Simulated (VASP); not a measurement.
A convergence study with VASP on SnO2 (rutile): one setting is varied, all else stays as given below, so the limit is that of these other settings. The cell's lengths are 1 % over those of the tabulated start and one atom is moved, so it is off equilibrium.

```yaml
crystal:
  lattice:
    - [4.78740, 0.00000, 0.00000]
    - [0.00000, 4.78740, 0.00000]
    - [0.00000, 0.00000, 3.22190]
  atoms:
    - { symbol: Sn, position: [0.00000, 0.00000, 0.00000] }
    - { symbol: Sn, position: [0.50000, 0.50000, 0.50000] }
    - { symbol: O, position: [0.30700, 0.30700, 0.00000] }
    - { symbol: O, position: [0.80700, 0.19300, 0.50000] }
    - { symbol: O, position: [0.19300, 0.80700, 0.50000] }
    - { symbol: O, position: [0.70566, 0.69300, 0.00000] }
```

Method: PBE GGA, VASP's PBE PAW potentials (set 64) (plane waves; VASP 6.6.1). The tightest run used: 1000 eV cut-off, 5×5×8 Γ-centred mesh, Gaussian smearing of 0.050 eV, potentials Sn_d O.

Unless said otherwise, spin-orbit coupling is left out, though it shifts the bands of the heavy elements here. Gaps are read on the run's mesh, which can miss a band edge.

The settings run are ENCUT = 250; ENCUT = 300; ENCUT = 350; ENCUT = 400; ENCUT = 450; ENCUT = 500; ENCUT = 550; ENCUT = 600; ENCUT = 650; ENCUT = 700; ENCUT = 750; ENCUT = 800; ENCUT = 850; ENCUT = 1000. From which on does the stress (every component) stay within 0.5 GPa of the tightest run?

From ENCUT = 500 on: it is off by 0.21 there and by no more than 0.5 in any finer run, while ENCUT = 450 is off by 1.36.
| setting | E (eV/atom) | pressure (GPa) | largest force (eV/Å) | gap on the mesh (eV) | plane waves | difference judged (GPa) |
|---|---|---|---|---|---|---|
| ENCUT = 250 | -6.4329 | -84.15 | 0.767 | 0.738 | 673 | 89.84 |
| ENCUT = 300 | -6.3023 | -36.92 | 0.920 | 0.790 | 881 | 42.27 |
| ENCUT = 350 | -6.2467 | -11.91 | 0.860 | 0.871 | 1110 | 16.82 |
| ENCUT = 400 | -6.2234 | -0.85 | 0.827 | 0.872 | 1371 | 5.62 |
| ENCUT = 450 | -6.2134 | 3.34 | 0.842 | 0.870 | 1615 | 1.36 |
| ENCUT = 500 | -6.2107 | 4.46 | 0.842 | 0.869 | 1896 | 0.21 |
| ENCUT = 550 | -6.2110 | 4.49 | 0.842 | 0.869 | 2182 | 0.17 |
| ENCUT = 600 | -6.2123 | 4.35 | 0.842 | 0.870 | 2497 | 0.31 |
| ENCUT = 650 | -6.2134 | 4.28 | 0.842 | 0.870 | 2802 | 0.38 |
| ENCUT = 700 | -6.2144 | 4.31 | 0.842 | 0.872 | 3122 | 0.35 |
| ENCUT = 750 | -6.2149 | 4.42 | 0.842 | 0.872 | 3470 | 0.24 |
| ENCUT = 800 | -6.2152 | 4.53 | 0.842 | 0.872 | 3831 | 0.13 |
| ENCUT = 850 | -6.2153 | 4.61 | 0.842 | 0.872 | 4179 | 0.04 |
| ENCUT = 1000 | -6.2153 | 4.65 | 0.842 | 0.872 | 5352 | 0.00 |

Left out are rungs that failed or repeat a setting and relaxations that didn't move; long series are thinned to 24 rows.

The compound is SnO2 in the rutile structure. The cell was not relaxed at this level, it is distorted from the ideal structure.
